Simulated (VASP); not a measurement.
Data:

```xyz
2
Lattice="0.0000 3.4400 3.4400 3.4400 0.0000 3.4400 3.4400 3.4400 0.0000" Properties=species:S:1:pos:R:3 pbc="T T T"
Sn     0.0000     3.4400     3.4400
Sn     1.7200     1.7200     1.7200
```

These are vdW-DF2, VASP's PBE PAW potentials (set 64) (plane waves; VASP) values and carry that method's errors. Run with 520 eV cut-off, Gaussian smearing of 0.050 eV, potentials Sn_d, without spin–orbit coupling, which would split the threefold p level at Γ.

**Question.** Give the energies of bands 11 to 17 at the high-symmetry points, in eV from the Fermi level.

**Answer.** 
| band | Γ | X | U | L | W |
|---|---|---|---|---|---|
| 11 | -9.55 | -7.02 | -7.38 | -8.27 | -6.99 |
| 12 | -1.99 | -7.02 | -6.61 | -5.79 | -6.99 |
| 13 | 0.17 | -1.86 | -2.56 | -0.79 | -2.29 |
| 14 | 0.17 | -1.86 | -1.57 | -0.79 | -2.29 |
| 15 | 0.17 | 1.00 | 1.16 | -0.33 | 2.88 |
| 16 | 2.15 | 1.00 | 3.06 | 3.18 | 2.88 |
| 17 | 2.15 | 6.55 | 5.02 | 3.18 | 4.00 |

It has no gap at this level: it comes out as a metal or semimetal.

The compound is Sn in the diamond structure, grey tin, stable below 13 °C. It was relaxed first, which changed the volume by +19 %.
